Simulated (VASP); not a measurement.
Input of a VASP 6.6.1 run:

The input INCAR:

```
SYSTEM = CdAu
ALGO = Fast
EDIFF = 1E-6
ENCUT = 520
GGA = PE
ISIF = 2
ISMEAR = -1
LASPH = .TRUE.
LCHARG = .TRUE.
LELF = .TRUE.
LREAL = .FALSE.
LVHAR = .TRUE.
LWAVE = .FALSE.
NBANDS = 56
NELM = 60
PREC = Accurate
SIGMA = 0.1
```

The input KPOINTS:

```
k-points
0
G
  5 5 2
  0 0 0
```

Contents of POSCAR:

```
CdAu
1.0
    3.8551637691      0.0000000000      0.0000000000
    0.0000000000      3.8551637691      0.0000000000
    0.0000000000      0.0000000000     12.4832085512
Au Cd
4 4
Direct
    0.0000000000      0.0000000000      0.0000000000
    0.5000000000      0.0000000000      0.5000000000
    0.5000000000      0.5000000000      0.0000000000
    0.0000000000      0.5000000000      0.5000000000
    0.2500000000      0.2500000000      0.1987074313
    0.2500000000      0.2500000000      0.6987074313
    0.7500000000      0.7500000000      0.3012925687
    0.7500000000      0.7500000000      0.8012925687
```

Potentials or basis: VASP PAW PBE potentials, release 64 (Au, Cd).

Command:

```bash
$ cat potpaw_PBE.64/Au/POTCAR potpaw_PBE.64/Cd/POTCAR > POTCAR
$ mpirun -np 1 vasp_std > vasp.out
```

Problem. What does it give for the largest force?

Solution. 0.014 eV/Å.

Problem. What does it give for the pressure?

Solution. 0.2 GPa.

Forces in eV/Å, atoms in the order of the input:
```
Au   0.000  0.000  0.000
Au   0.000  0.000  0.000
Au   0.000  0.000  0.000
Au   0.000  0.000  0.000
Cd   0.000  0.000  0.014
Cd   0.000  0.000  0.014
Cd   0.000  0.000 -0.014
Cd   0.000  0.000 -0.014
```

Spin-orbit coupling is left out, which matters for the levels of Au.

Time and hardware: the PBE single point behind this (8 atoms in its input) took 2.4 min on one MPI rank of AMD EPYC 7R43 (Zen 3). The host was shared with other jobs.
